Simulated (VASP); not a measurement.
A cell of TlCl (CsCl type) near equilibrium:

```
TlCl
1.0
    3.89326     0.00000     0.00000
    0.00000     3.89326     0.00000
    0.00000     0.00000     3.89326
Tl Cl
1 1
Direct
  0.00000   0.00000   0.00000
  0.50000   0.50000   0.50000
```

The numbers are results of PBE GGA, VASP's PBE PAW potentials (set 64) (plane waves; VASP), not measurements.

Unless said otherwise, spin-orbit coupling is left out, though it shifts the bands of the heavy elements here.

```json
[
 {"run": "as it is", "ΔE (meV/atom)": "0.0", "σxx": "0.05", "σyy": "0.05", "σzz": "0.05", "largest shear component, with its sign (GPa)": "0.00", "gap (eV)": "2.19"},
 {"run": "after one change", "ΔE (meV/atom)": "0.2", "σxx": "0.25", "σyy": "0.12", "σzz": "0.12", "largest shear component, with its sign (GPa)": "0.00", "gap (eV)": "2.16"}
]
```
Stress is in GPa, positive when the cell is compressed; gaps are those on the k-mesh, and 0.00 means metallic.

**Question.** What was changed between the two runs?
(A) biaxial strain of +3.0 % in the yz plane
(B) uniaxial strain of +3.0 % along y
(C) uniaxial strain of -0.5 % along x

**Answer.** C, uniaxial strain of -0.5 % along x

The compound is TlCl in the CsCl type structure.
